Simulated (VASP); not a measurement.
Input:

```
CELL_PARAMETERS angstrom
      3.47457     0.00000     0.00000
     -1.73729     3.00907     0.00000
      0.00000     0.00000     5.48009
ATOMIC_POSITIONS crystal
  Pt 0.00000 0.00000 0.00000
  S  0.66667 0.33333 0.77966
  S  0.33333 0.66667 0.22034
```

Calculation: PBE GGA, VASP's PBE PAW potentials (set 64) (plane waves; VASP). Settings: 300 eV cut-off, 7×7×4 Γ-centred mesh, Fermi-Dirac smearing of 0.010 eV, potentials Pt S.

At this cut-off the stress carries a Pulay error, which pulls relaxed volumes low. Energy and stress use the plane-wave basis of the starting cell.

Question: The ions, cell shape and volume are relaxed. Which structure does the run end with?

Answer: 
```
CELL_PARAMETERS angstrom
      3.57131     0.00000     0.00000
     -1.78566     3.09285     0.00000
      0.00000     0.00000     5.66806
ATOMIC_POSITIONS crystal
  Pt 0.00000 0.00000 0.00000
  S  0.66667 0.33333 0.78379
  S  0.33333 0.66667 0.21621
```
Space group P-3m1 (164), at a tolerance of 0.03 Å.

Question: How do energy and volume change from the first to the last step?

Answer: The energy (σ→0) changes by -47.4 meV/atom and the volume by +9.3 %, in 17 ionic steps.

| step | E(σ→0) (eV) | max force (eV/Å) | pressure (GPa) | volume (Å³) |
|---|---|---|---|---|
| 1 | -15.2924 | 0.970 | 10.86 | 57.30 |
| 2 | -15.0236 | 1.584 | -12.51 | 68.70 |
| 3 | -15.4291 | 0.189 | -0.28 | 61.13 |
| 4 | -15.4293 | 0.153 | 0.07 | 60.98 |
| 5 | -15.4293 | 0.134 | 0.24 | 60.91 |
| 6 | -15.4316 | 0.078 | 0.19 | 61.05 |
| 7 | -15.4325 | 0.014 | 0.14 | 61.21 |
| 8 | -15.4327 | 0.040 | -0.09 | 61.39 |
| 9 | -15.4327 | 0.051 | -0.21 | 61.47 |
| 10 | -15.4327 | 0.052 | -0.21 | 61.50 |
| 11 | -15.4329 | 0.053 | -0.23 | 61.58 |
| 12 | -15.4332 | 0.054 | -0.21 | 61.74 |
| 13 | -15.4338 | 0.057 | -0.24 | 62.05 |
| 14 | -15.4344 | 0.060 | -0.28 | 62.69 |
| 15 | -15.4344 | 0.033 | 0.44 | 62.47 |
| 16 | -15.4346 | 0.014 | 0.05 | 62.58 |
| 17 | -15.4346 | 0.009 | 0.05 | 62.61 |

The structure comes from a computed database's PtS2 entry, with the cell scaled to a compressed start, so most of the expansion undoes that compression. PtS2 is layered, and PBE without a dispersion correction binds the layers too weakly, so the relaxed c axis isn't a reliable layer spacing; how the structure stands against other phases isn't given here. This run relaxes it. Symmetry was kept, so distortions that lower it aren't found. The run is one of a series of settings (EDIFFG = -0.01, IBRION = 2, ISIF = 3, NSW = 50 against the base run), some of them coarse on purpose.
